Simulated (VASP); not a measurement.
Input of a VASP 6.6.1 run:

INCAR

```
PREC = Accurate
ENCUT = 520
EDIFF = 1E-8
ISMEAR = 0
SIGMA = 0.05
LREAL = False
LASPH = True
NELM = 150
ALGO = Fast
ISIF = 2
LWAVE = False
LCHARG = False
ISPIN = 2
MAGMOM = 7.16 0 0 0
LORBIT = 11
LMAXMIX = 6
GGA = PS
LEFG = True
NBANDS = 32
```

The input KPOINTS:

```
regular mesh
0
Gamma
  12 12 12
```

POSCAR

```
CmF3
1.0
    0.0000000000      2.8362210424      2.8362210424
    2.8362210424      0.0000000000      2.8362210424
    2.8362210424      2.8362210424      0.0000000000
Cm F
1 3
Direct
    0.0000000000      0.0000000000      0.0000000000
    0.5000000000      0.5000000000      0.5000000000
    0.2500000000      0.2500000000      0.2500000000
    0.7500000000      0.7500000000      0.7500000000
```

Potentials or basis: VASP PAW PBE potentials, release 64 (Cm, F).

Command:

```bash
$ cat potpaw_PBE.64/Cm/POTCAR potpaw_PBE.64/F/POTCAR > POTCAR
$ mpirun -np 1 vasp_std > vasp.out
```

(1) What does it give for the site moments?

(2) What does it give for the net moment?

(3) What does it give for the band gap on the k mesh?

Results:

(1) Cm +6.75; F +0.01, +0.02 μB.

(2) 7.00 μB per cell.

(3) 2.98 eV, direct.

Caveat: the magnetic or orbital state may not be the lowest; spin-orbit coupling is left out, which moves the levels of the heavy elements.

The VASP run behind this (4 atoms in its input) took 5.5 min of wall time on one MPI rank of Intel Xeon Platinum 8559C (Emerald Rapids). The host was shared, so the time is rough.
